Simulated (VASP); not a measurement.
A VASP calculation is set up with these files.

### POSCAR
```
CrF2
1
    1.3062090000     0.7541400000     5.0574490000
   -1.3062090000     0.7541400000     5.0574490000
    0.0000000000    -1.5082810000     5.0574490000
Cr F
1 3
Direct
  0.0000000000   0.0000000000   0.0000000000
  0.7523000000   0.7523000000   0.7523000000
  0.5810000000   0.5810000000   0.5810000000
  0.6310000000   0.6310000000   0.6310000000
```

### INCAR
```
SYSTEM = CrF2
PREC = Accurate
ENCUT = 520
EDIFF = 1E-6
NELM = 40
ALGO = Normal
LREAL = .FALSE.
LASPH = .TRUE.
ISMEAR = 0
SIGMA = 0.05
GGA = PE
LMAXMIX = 4
ISPIN = 2
LORBIT = 10
LWAVE = .FALSE.
LCHARG = .FALSE.
ISIF = 2
```

File KPOINTS:
```
Automatic mesh
0
Gamma
7 7 7
0 0 0
```

POTCAR, in this order: Cr_pv F (PBE.64 set). Program: vasp_std.

### Question
What happens when VASP runs on this input?

### Answer
There is a fault: one atom is typed twice, on or next to the same site. The run ends without an error.

### standard output
```
...
 POSCAR found :  2 types and       4 ions
 Reading from existing POTCAR

 -----------------------------------------------------------------------------
|                                                                             |
|           W    W    AA    RRRRR   N    N  II  N    N   GGGG   !!!           |
|           W    W   A  A   R    R  NN   N  II  NN   N  G    G  !!!           |
|           W    W  A    A  R    R  N N  N  II  N N  N  G       !!!           |
|           W WW W  AAAAAA  RRRRR   N  N N  II  N  N N  G  GGG   !            |
|           WW  WW  A    A  R   R   N   NN  II  N   NN  G    G                |
|           W    W  A    A  R    R  N    N  II  N    N   GGGG   !!!           |
|                                                                             |
|     You requested a magnetic or noncollinear calculation, but did not       |
|     specify the initial magnetic moment with the MAGMOM tag. Note that      |
|     a default of 1 will be used for all atoms. This ferromagnetic setup     |
|     may break the symmetry of the crystal, in particular it may rule        |
|     out finding an antiferromagnetic solution. Thence, we recommend         |
|     setting the initial magnetic moment manually or verifying carefully     |
|     that this magnetic setup is desired.                                    |
|                                                                             |
 -----------------------------------------------------------------------------

 Reading from existing POTCAR
 LDA part: xc-table for (Slater+PW92), standard interpolation

 -----------------------------------------------------------------------------
|                                                                             |
|           W    W    AA    RRRRR   N    N  II  N    N   GGGG   !!!           |
|           W    W   A  A   R    R  NN   N  II  NN   N  G    G  !!!           |
|           W    W  A    A  R    R  N N  N  II  N N  N  G       !!!           |
|           W WW W  AAAAAA  RRRRR   N  N N  II  N  N N  G  GGG   !            |
|           WW  WW  A    A  R   R   N   NN  II  N   NN  G    G                |
|           W    W  A    A  R    R  N    N  II  N    N   GGGG   !!!           |
|                                                                             |
|     The distance between some ions is very small. Please check the          |
|     nearest-neighbor list in the OUTCAR file.                               |
|     I HOPE YOU KNOW WHAT YOU ARE DOING!                                     |
|                                                                             |
 -----------------------------------------------------------------------------

 POSCAR, INCAR and KPOINTS ok, starting setup
 WAVECAR not read
 entering main loop
       N       E                     dE             d eps       ncg     rms          rms(c)
DAV:   1     0.464995474829E+03    0.46500E+03   -0.20291E+04  3872   0.175E+03
DAV:   2     0.672650662449E+02   -0.39773E+03   -0.37462E+03  4220   0.527E+02
DAV:   3     0.430532736582E+02   -0.24212E+02   -0.23856E+02  4448   0.144E+02
DAV:   4     0.427445260335E+02   -0.30875E+00   -0.30831E+00  4448   0.175E+01
DAV:   5     0.427399390922E+02   -0.45869E-02   -0.45850E-02  4420   0.207E+00    0.466E+01
DAV:   6     0.453267876797E+02    0.25868E+01   -0.76277E+00  4696   0.306E+01    0.283E+01
DAV:   7     0.459267230565E+02    0.59994E+00   -0.34219E+00  4374   0.174E+01    0.135E+01
DAV:   8     0.457674820198E+02   -0.15924E+00   -0.90110E-01  4734   0.105E+01    0.405E+00
DAV:   9     0.457688177707E+02    0.13358E-02   -0.13909E-01  4562   0.534E+00    0.182E+00
DAV:  10     0.457680831951E+02   -0.73458E-03   -0.20347E-02  4400   0.147E+00    0.473E-01
DAV:  11     0.457690316702E+02    0.94848E-03   -0.46110E-03  4814   0.875E-01    0.195E-01
DAV:  12     0.457691964257E+02    0.16476E-03   -0.10964E-03  5010   0.373E-01    0.842E-02
DAV:  13     0.457692211139E+02    0.24688E-04   -0.24213E-04  4362   0.171E-01    0.325E-02
DAV:  14     0.457692155737E+02   -0.55401E-05   -0.17766E-05  3994   0.448E-02    0.130E-02
DAV:  15     0.457692147271E+02   -0.84662E-06   -0.10951E-06  3040   0.114E-02
   1 F= 0.45769215E+02 E0= 0.45769338E+02  d E =-.246906E-03  mag=     2.9971
```

File OUTCAR:
```
------------------------ aborting loop because EDIFF is reached ----------------------------------------
  FORCE on cell =-STRESS in cart. coord.  units (eV):
  Direction    XX          YY          ZZ          XY          YZ          ZX
  --------------------------------------------------------------------------------------
  Total       42.7816816     42.7817060    248.6466259      0.0000000     -0.0000164      0.0000000
  in kB     2293.0885754   2293.0898863  13327.4036037      0.0000000     -0.0008784      0.0000000
  external PRESSURE =    5971.1940218 kB  Pullay stress =       0.0000000 kB
  volume of cell :       29.89
      direct lattice vectors                 reciprocal lattice vectors
     1.306209000  0.754140000  5.057449000     0.382787134  0.221002192  0.065909396
    -1.306209000  0.754140000  5.057449000    -0.382787134  0.221002192  0.065909396
     0.000000000 -1.508281000  5.057449000     0.000000000 -0.442004384  0.065909352
 POSITION                                       TOTAL-FORCE (eV/Angst)
 -----------------------------------------------------------------------------------
      0.00000      0.00000      0.00000         0.000000     -0.000001     18.387240
      0.00000     -0.00000     11.41416         0.000000     -0.000000      7.423472
      0.00000     -0.00000      8.81513         0.000000      0.000020   -297.750146
      0.00000     -0.00000      9.57375         0.000000     -0.000018    271.939434
 -----------------------------------------------------------------------------------
    total drift:                               -0.000000      0.000023     -0.002684
  FREE ENERGIE OF THE ION-ELECTRON SYSTEM (eV)
  ---------------------------------------------------
  free  energy   TOTEN  =        45.7692147271 eV

  energy  without entropy=       45.7694616327  energy(sigma->0) =       45.76933818

 total charge

# of ion       s       p       d       tot
------------------------------------------
    1        0.380   6.638   5.356  12.374
    2        1.753   4.433   0.000   6.186
    3        1.840   5.082   0.000   6.922
    4        1.855   5.175   0.000   7.030
--------------------------------------------------
tot          5.828  21.329   5.356  32.512

 magnetization (x)

# of ion       s       p       d       tot
------------------------------------------
    1        0.049   0.049   2.442   2.540
    2        0.013   0.189   0.000   0.201
    3        0.006   0.065   0.000   0.071
    4        0.007   0.037   0.000   0.044
--------------------------------------------------
tot          0.075   0.340   2.442   2.856
```
(Selected blocks of OUTCAR.)

To mend it, set MAGMOM = 3.0 0.0 0.0, correct POSCAR.
File POSCAR:
```
CrF2
1
    1.3062090000     0.7541400000     5.0574490000
   -1.3062090000     0.7541400000     5.0574490000
    0.0000000000    -1.5082810000     5.0574490000
Cr F
1 2
Direct
  0.0000000000   0.0000000000   0.0000000000
  0.7523000000   0.7523000000   0.7523000000
  0.5810000000   0.5810000000   0.5810000000
```
The cell is a hypothetical CrF2 in the 3R-MoS2 structure, held as typed and not relaxed. Only this one set of starting moments was run, so the final moment need not be that of the ground state, nor that of real CrF2.
The mended run (PBE GGA, plane waves, VASP's PBE PAW potentials (set 64)) converges, and its OSZICAR ends with
```
   1 F= -.17602270E+02 E0= -.17600310E+02  d E =-.391810E-02  mag=     2.0000
```
